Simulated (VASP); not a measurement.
# Ta3BeH (Pm-3m) in VASP: further runs

Runs on Ta3BeH. Level: PBE. Tasks: single point, relaxation of cell and atoms.

Program: VASP 6.6.1. These are calculated values, not measurements. Logs are shortened: lines on timing, memory, paths and dates and some standing lists are left out, and cuts for length are marked.

## 1. The cell of the first run

Symmetry: Pm-3m, No. 221, cubic system. The conventional cell has a = 4.370 Å, b = 4.370 Å, c = 4.370 Å, α = 90.00°, β = 90.00°, γ = 90.00°. Ta (site symmetry 4/mmm) is surrounded by 2 Be at 2.18 Å. Around Be (site symmetry m-3m) lie 6 Ta at 2.18 Å. H (site symmetry m-3m) has 12 Ta at 3.09 Å as nearest neighbours.

The cell was built by a generator and needn't be a form met in nature.

## 2. Single point, PBE (species swapped into the BaTiO3 type (Pm-3m, No. 221))

The input, INCAR:

```
PREC     = Accurate       # precision mode
ENCUT    = 520            # plane-wave cutoff, eV
EDIFF    = 1E-6           # SCF threshold, eV
ISMEAR   = 0              # smearing method
SIGMA    = 0.1            # smearing width, eV
LREAL    = False          # projectors in reciprocal space
LASPH    = True           # aspherical terms in the spheres
NELM     = 100            # most SCF steps
ALGO     = Normal         # electronic algorithm
ISIF     = 2              # what is computed and relaxed
LWAVE    = False          # write WAVECAR
LCHARG   = False          # write CHGCAR
GGA      = PE             # functional
NBANDS   = 26             # bands
```

The input, KPOINTS:

```
regular mesh
0
Gamma
  4 4 4
```

The input, POSCAR:

```
Ta3BeH
1.0
    4.3695792216      0.0000000000      0.0000000000
    0.0000000000      4.3695792216      0.0000000000
    0.0000000000      0.0000000000      4.3695792216
Ta Be H
3 1 1
Direct
    0.5000000000      0.5000000000      0.0000000000
    0.5000000000      0.0000000000      0.5000000000
    0.0000000000      0.5000000000      0.5000000000
    0.5000000000      0.5000000000      0.5000000000
    0.0000000000      0.0000000000      0.0000000000
```

Potentials or basis: VASP PAW PBE potentials, release 64 (Ta_pv, Be, H).

Started as:

```console
> cat potpaw_PBE.64/Ta_pv/POTCAR potpaw_PBE.64/Be/POTCAR potpaw_PBE.64/H/POTCAR > POTCAR
> mpirun -np 1 vasp_std > vasp.out
```

OUTCAR:

```text
PREC = Accurate
   ENCUT = 520
   EDIFF = 1E-6
   ISMEAR = 0
   LREAL = False
   LASPH = True
   NELM = 100
   ISIF = 2
   GGA = PE

 ion  position               nearest neighbor table
   1  0.500  0.500  0.000-   4 2.18   4 2.18   2 3.09   2 3.09   3 3.09   3 3.09   2 3.09   2 3.09
                             3 3.09   3 3.09
   2  0.500  0.000  0.500-   4 2.18   4 2.18   1 3.09   1 3.09   1 3.09   3 3.09   3 3.09   1 3.09
                             3 3.09   3 3.09
   3  0.000  0.500  0.500-   4 2.18   4 2.18   1 3.09   1 3.09   2 3.09   1 3.09   2 3.09   2 3.09
                             1 3.09   2 3.09
   4  0.500  0.500  0.500-   1 2.18   2 2.18   3 2.18   1 2.18   2 2.18   3 2.18
   5  0.000  0.000  0.000-

  LATTYP: Found a simple cubic cell.
 ALAT       =     4.3695792216

  Lattice vectors:

 A1 = (   4.3695792216,   0.0000000000,   0.0000000000)
 A2 = (   0.0000000000,   4.3695792216,   0.0000000000)
 A3 = (   0.0000000000,   0.0000000000,   4.3695792216)

Analysis of symmetry for initial positions (statically):
=====================================================================
 Subroutine PRICEL returns:
 Original cell was already a primitive cell.

 Routine SETGRP: Setting up the symmetry group for a
 simple cubic supercell.

 Subroutine GETGRP returns: Found 48 space group operations
 (whereof 48 operations were pure point group operations)
 out of a pool of 48 trial point group operations.

The static configuration has the point symmetry O_h .

Analysis of symmetry for dynamics (positions and initial velocities):
=====================================================================
 Subroutine PRICEL returns:
 Original cell was already a primitive cell.

 Routine SETGRP: Setting up the symmetry group for a
 simple cubic supercell.

 Subroutine GETGRP returns: Found 48 space group operations
 (whereof 48 operations were pure point group operations)
 out of a pool of 48 trial point group operations.

The dynamic configuration has the point symmetry O_h .

 Subroutine INISYM returns: Found 48 space group operations
 (whereof 48 operations are pure point group operations),
 and found     1 'primitive' translations

----------------------------------------------------------------------------------------

                                     Primitive cell

  volume of cell :      83.4293

  direct lattice vectors                    reciprocal lattice vectors
     4.369579222  0.000000000  0.000000000     0.228854988  0.000000000  0.000000000
     0.000000000  4.369579222  0.000000000     0.000000000  0.228854988  0.000000000
     0.000000000  0.000000000  4.369579222     0.000000000  0.000000000  0.228854988

  length of vectors
     4.369579222  4.369579222  4.369579222     0.228854988  0.228854988  0.228854988

  position of ions in fractional coordinates (direct lattice)
     0.500000000  0.500000000  0.000000000
     0.500000000  0.000000000  0.500000000
     0.000000000  0.500000000  0.500000000
     0.500000000  0.500000000  0.500000000
     0.000000000  0.000000000  0.000000000

  ion indices of the primitive-cell ions
   primitive index   ion index
                 1           1
                 2           2
                 3           3
                 4           4
                 5           5

----------------------------------------------------------------------------------------

 KPOINTS: regular mesh

Automatic generation of k-mesh.
 Grid dimensions read from file:
 generate k-points for:    4    4    4

 Generating k-lattice:

  Cartesian coordinates                     Fractional coordinates (reciprocal lattice)
     0.057213747  0.000000000  0.000000000     0.250000000  0.000000000  0.000000000
     0.000000000  0.057213747  0.000000000     0.000000000  0.250000000  0.000000000
     0.000000000  0.000000000  0.057213747     0.000000000  0.000000000  0.250000000

  Length of vectors
     0.057213747  0.057213747  0.057213747

  Shift w.r.t. Gamma in fractional coordinates (k-lattice)
     0.000000000  0.000000000  0.000000000

 Subroutine IBZKPT returns following result:
 ===========================================

 Found     10 irreducible k-points:

 Following reciprocal coordinates:
            Coordinates               Weight
  0.000000  0.000000  0.000000      1.000000
  0.250000  0.000000  0.000000      6.000000
  0.500000  0.000000  0.000000      3.000000
  0.250000  0.250000  0.000000     12.000000
  0.500000  0.250000  0.000000     12.000000
  0.500000  0.500000  0.000000      3.000000
  0.250000  0.250000  0.250000      8.000000
  0.500000  0.250000  0.250000     12.000000
  0.500000  0.500000  0.250000      6.000000
  0.500000  0.500000  0.500000      1.000000
   k-points           NKPTS =     10   k-points in BZ     NKDIM =     10   number of bands    NBANDS=     26
   number of dos      NEDOS =    301   number of ions     NIONS =      5
   total plane-waves  NPLWV =  32768
[... 73 lines left out ...]
      1     -31.0333      2.00000
      2     -31.0333      2.00000
      3     -31.0333      2.00000
      4     -30.7727      2.00000
      5     -30.7727      2.00000
      6     -30.7727      2.00000
[... 18 lines left out ...]
     25       6.7590      0.00000
     26       8.4906      0.00000

 k-point     2 :       0.2500    0.0000    0.0000
  band No.  band energies     occupation
      1     -30.9943      2.00000
      2     -30.9943      2.00000
      3     -30.9684      2.00000
      4     -30.7859      2.00000
      5     -30.7859      2.00000
      6     -30.7761      2.00000
[... 18 lines left out ...]
     25       6.7766      0.00000
     26       7.4020      0.00000

 k-point     3 :       0.5000    0.0000    0.0000
  band No.  band energies     occupation
      1     -30.9402      2.00000
      2     -30.9402      2.00000
      3     -30.8605      2.00000
      4     -30.8127      2.00000
      5     -30.8127      2.00000
      6     -30.7794      2.00000
[... 18 lines left out ...]
     25       5.8430      0.00000
     26       6.9018      0.00000

 k-point     4 :       0.2500    0.2500    0.0000
  band No.  band energies     occupation
      1     -31.0097      2.00000
      2     -30.9532      2.00000
      3     -30.8926      2.00000
      4     -30.8515      2.00000
      5     -30.7925      2.00000
      6     -30.7155      2.00000
[... 18 lines left out ...]
     25       6.6639      0.00000
     26       6.7178      0.00000

 k-point     5 :       0.5000    0.2500    0.0000
  band No.  band energies     occupation
      1     -30.9629      2.00000
      2     -30.9332      2.00000
      3     -30.8927      2.00000
      4     -30.8196      2.00000
      5     -30.8125      2.00000
      6     -30.7645      2.00000
[... 18 lines left out ...]
     25       6.4330      0.00000
     26       6.4773      0.00000

 k-point     6 :       0.5000    0.5000    0.0000
  band No.  band energies     occupation
      1     -31.0194      2.00000
      2     -30.9187      2.00000
      3     -30.8196      2.00000
      4     -30.8196      2.00000
      5     -30.8122      2.00000
      6     -30.8122      2.00000
[... 18 lines left out ...]
     25       6.1976      0.00000
     26       6.8020      0.00000

 k-point     7 :       0.2500    0.2500    0.2500
  band No.  band energies     occupation
      1     -31.0504      2.00000
      2     -30.9259      2.00000
      3     -30.9259      2.00000
      4     -30.8069      2.00000
      5     -30.7692      2.00000
      6     -30.7692      2.00000
[... 18 lines left out ...]
     25       6.1577      0.00000
     26       6.1908      0.00000

 k-point     8 :       0.5000    0.2500    0.2500
  band No.  band energies     occupation
      1     -31.0263      2.00000
      2     -30.9702      2.00000
      3     -30.9498      2.00000
      4     -30.8795      2.00000
      5     -30.7587      2.00000
      6     -30.6821      2.00000
[... 18 lines left out ...]
     25       6.3450      0.00000
     26       6.6393      0.00000

 k-point     9 :       0.5000    0.5000    0.2500
  band No.  band energies     occupation
      1     -31.0547      2.00000
      2     -31.0189      2.00000
      3     -30.9593      2.00000
      4     -30.9593      2.00000
      5     -30.6722      2.00000
      6     -30.6722      2.00000
[... 18 lines left out ...]
     25       6.7024      0.00000
     26       6.9641      0.00000

 k-point    10 :       0.5000    0.5000    0.5000
  band No.  band energies     occupation
      1     -31.1356      2.00000
      2     -31.0185      2.00000
      3     -31.0185      2.00000
      4     -31.0185      2.00000
      5     -30.6125      2.00000
      6     -30.6125      2.00000
[... 18 lines left out ...]
     25       6.6072      0.00000
     26       6.6072      0.00000

------------------------ aborting loop because EDIFF is reached ----------------------------------------

  FORCE on cell =-STRESS in cart. coord.  units (eV):
  Direction    XX          YY          ZZ          XY          YZ          ZX
  --------------------------------------------------------------------------------------
  -------------------------------------------------------------------------------------
  Total        0.1916287      0.1916287      0.1916287     -0.0000000      0.0000000     -0.0000000
  in kB        3.6800379      3.6800379      3.6800379     -0.0000000      0.0000000     -0.0000000
  external PRESSURE =       3.6800379 kB  Pullay stress =       0.0000000 kB

 VOLUME and BASIS-vectors are now :
 -----------------------------------------------------------------------------
  energy-cutoff  :      520.00
  volume of cell :       83.43
      direct lattice vectors                 reciprocal lattice vectors
     4.369579222  0.000000000  0.000000000     0.228854988  0.000000000  0.000000000
     0.000000000  4.369579222  0.000000000     0.000000000  0.228854988  0.000000000
     0.000000000  0.000000000  4.369579222     0.000000000  0.000000000  0.228854988

 POSITION                                       TOTAL-FORCE (eV/Angst)
 -----------------------------------------------------------------------------------
      2.18479      2.18479      0.00000         0.000000      0.000000      0.000000
      2.18479      0.00000      2.18479         0.000000      0.000000      0.000000
      0.00000      2.18479      2.18479         0.000000      0.000000      0.000000
      2.18479      2.18479      2.18479         0.000000      0.000000      0.000000
      0.00000      0.00000      0.00000         0.000000      0.000000      0.000000
 -----------------------------------------------------------------------------------
    total drift:                                0.000000     -0.000000     -0.000000

  FREE ENERGIE OF THE ION-ELECTRON SYSTEM (eV)
  ---------------------------------------------------
  free  energy   TOTEN  =       -35.3572537944 eV

  energy  without entropy=      -35.3194245753  energy(sigma->0) =      -35.33833918
```

Wall time 23 s (1 thread of AMD EPYC 7R43 (Zen 3), shared host); peak memory 0.15 GiB.

What came out:

| Item | Value |
| --- | --- |
| Free energy | -35.3573 eV |
| Pressure | 0.4 GPa |
| Band gap on the k mesh | none (metal or under the smearing width) |

Levels at points of the mesh, in eV from the Fermi level:
| k point | band 14 | band 15 | band 16 | band 17 | band 18 | band 19 | band 20 | band 21 |
| --- | --- | --- | --- | --- | --- | --- | --- | --- |
| (0.00, 0.00, 0.00) | -2.15 | -2.01 | -2.01 | 1.22 | 1.22 | 1.22 | 1.62 | 2.26 |
| (0.50, 0.00, 0.00) | -1.79 | -1.07 | -1.07 | -0.90 | -0.90 | -0.25 | 0.92 | 1.42 |
| (0.50, 0.50, 0.00) | -2.17 | -0.96 | -0.96 | -0.56 | 0.11 | 0.11 | 0.72 | 0.72 |
| (0.50, 0.50, 0.50) | -1.11 | 0.28 | 0.28 | 0.28 | 0.83 | 0.83 | 0.83 | 1.07 |

## 3. Relaxation of cell and atoms, PBE (species swapped into the BaTiO3 type (Pm-3m, No. 221))

The input, INCAR:

```
PREC = Accurate
ENCUT = 600
EDIFF = 1E-6
ISMEAR = 0
SIGMA = 0.1
LREAL = F
LASPH = T
NELM = 60
ALGO = Fast
ISIF = 3
LWAVE = F
LCHARG = F
GGA = PE
IBRION = 2
NSW = 90
EDIFFG = -0.04
```

The input, KPOINTS:

```
Automatic mesh
0
Gamma
  4 4 4
```

POSCAR, as its differences from that of step 2:

```diff
@@ -2,5 +2,5 @@
 1.0
-    4.3695792216      0.0000000000      0.0000000000
-    0.0000000000      4.3695792216      0.0000000000
-    0.0000000000      0.0000000000      4.3695792216
+    3.7670011200      0.0000000000      0.0000000000
+    0.0000000000      3.7670011200      0.0000000000
+    0.0000000000      0.0000000000      3.7670011200
 Ta Be H
```

Potentials or basis: VASP PAW PBE potentials, release 64 (Ta_pv, Be, H).

Started as:

```console
> cat potpaw_PBE.64/Ta_pv/POTCAR potpaw_PBE.64/Be/POTCAR potpaw_PBE.64/H/POTCAR > POTCAR
> mpirun -np 1 vasp_std > vasp.out
```

It took 3.7 min on 1 thread of AMD EPYC 7R43 (Zen 3), shared host; peak memory 0.13 GiB.

The run converged. Its results:

```
Free energy                            : -35.3460 eV
Relaxed volume                         : 16.71 Å³/atom
Relaxed cell                           : a = 4.372 Å, b = 4.372 Å, c = 4.372 Å, α = 90.00°, β = 90.00°, γ = 90.00°
Space group after relaxing (to 0.05 Å) : Pm-3m (No. 221)
Energy gained by relaxing              : 1651.2 meV/atom
Ionic steps                            : 5
Pressure after relaxing                : 0.1 GPa
Band gap on the k mesh                 : none (metal or under the smearing width)
```

Step by step:
```tsv
step	energy change (eV)	largest force (eV/Å)	pressure (GPa)	volume (Å³)
1	0.0000	0.0000	121.54	53.45
2	-0.9200	0.0000	-20.82	143.95
3	-8.2415	0.0000	-2.48	85.43
4	-8.2542	0.0000	-0.91	84.26
5	-8.2560	0.0000	0.14	83.55
```

Final structure:
```xyz
5
Lattice="4.3717 0.0000 0.0000 0.0000 4.3717 0.0000 0.0000 0.0000 4.3717" Properties=species:S:1:pos:R:3 pbc="T T T"
Ta    2.1859    2.1859    0.0000
Ta    2.1859    0.0000    2.1859
Ta    0.0000    2.1859    2.1859
Be    2.1859    2.1859    2.1859
H     0.0000    0.0000    0.0000
```

Levels at points of the mesh, in eV from the Fermi level:
| k point | band 14 | band 15 | band 16 | band 17 | band 18 | band 19 | band 20 | band 21 |
| --- | --- | --- | --- | --- | --- | --- | --- | --- |
| (0.00, 0.00, 0.00) | -2.14 | -2.01 | -2.01 | 1.21 | 1.21 | 1.21 | 1.62 | 2.25 |
| (0.50, 0.00, 0.00) | -1.78 | -1.07 | -1.07 | -0.90 | -0.90 | -0.25 | 0.92 | 1.42 |
| (0.50, 0.50, 0.00) | -2.17 | -0.96 | -0.96 | -0.56 | 0.11 | 0.11 | 0.72 | 0.72 |
| (0.50, 0.50, 0.50) | -1.12 | 0.28 | 0.28 | 0.28 | 0.83 | 0.83 | 1.07 | 1.07 |

Caveat: the k mesh is coarse (spacing up to 0.42 Å⁻¹), so the values aren't converged; the volume moved by over 15 % at a fixed basis, so the end points are rough.

## 4. Single point, PBE (species swapped into the BaTiO3 type (Pm-3m, No. 221))

The input, INCAR:

```
SYSTEM = Ta3BeH
PREC     = Accurate       ! precision mode
ENCUT    = 520            ! plane-wave cutoff, eV
EDIFF    = 1E-7           ! SCF threshold, eV
ISMEAR   = 0              ! smearing method
SIGMA    = 0.1            ! smearing width, eV
LREAL    = .False.        ! projectors in reciprocal space
LASPH    = .True.         ! aspherical terms in the spheres
NELM     = 60             ! most SCF steps
ALGO     = Fast           ! electronic algorithm
ISIF     = 2              ! what is computed and relaxed
LWAVE    = .False.        ! write WAVECAR
LCHARG   = .False.        ! write CHGCAR
GGA      = PE             ! functional
NBANDS   = 26             ! bands
```

The input, KPOINTS:

```
regular mesh
0
Gamma
  4 4 4
  0 0 0
```

POSCAR is that of step 3.

Started as:

```console
> cat potpaw_PBE.64/Ta_pv/POTCAR potpaw_PBE.64/Be/POTCAR potpaw_PBE.64/H/POTCAR > POTCAR
> mpirun -np 1 vasp_std > vasp.out
```

Run time: 27 s. Hardware: 1 thread of AMD EPYC 7R43 (Zen 3), shared host; peak memory 0.12 GiB.

Results (log left out):

```
Free energy            : -27.0888 eV
Pressure               : 121.5 GPa
Band gap on the k mesh : none (metal or under the smearing width)
```

Levels at points of the mesh, in eV from the Fermi level:
```
           k point  band 15  band 16  band 17  band 18  band 19  band 20
(0.00, 0.00, 0.00)    -3.50    -3.50     3.09     3.38     3.38     3.38
(0.50, 0.00, 0.00)    -1.75    -1.75    -0.97    -0.97    -0.60     1.43
(0.50, 0.50, 0.00)    -1.88    -1.88    -1.88     0.06     0.06     0.74
(0.50, 0.50, 0.50)     0.03     0.03     0.88     0.88     0.88     2.12
```

Caveat: the k mesh is coarse (spacing up to 0.42 Å⁻¹), so the values aren't converged; the pressure on the cell as given is tens of GPa. The run has no spin-orbit coupling, so splittings on Ta are missing.

## 5. Overview

```tsv
task	cell	cutoff (eV)	mesh quality	gap on the mesh (eV)	pressure (GPa)
single point	species swapped into the BaTiO3 type (Pm-3m, No. 221)	520	not flagged	none	0.4
relaxation of cell and atoms	relaxed from: species swapped into the BaTiO3 type (Pm-3m, No. 221)	600	coarse	none	0.1
single point	species swapped into the BaTiO3 type (Pm-3m, No. 221)	520	coarse	none	121.5
```

Alike in all rows: level PBE; potentials or basis VASP PAW PBE potentials, release 64 (Ta_pv, Be, H); no spin polarisation; k mesh 4 × 4 × 4; smearing gaussian 0.1 eV.

Caveats: some runs use coarse meshes; the volume moved by over 15 % at a fixed basis, so the end points are rough (some runs); the pressure on the cell as given is tens of GPa (some runs).

Absolute energies hang on the potentials; compare differences alone.
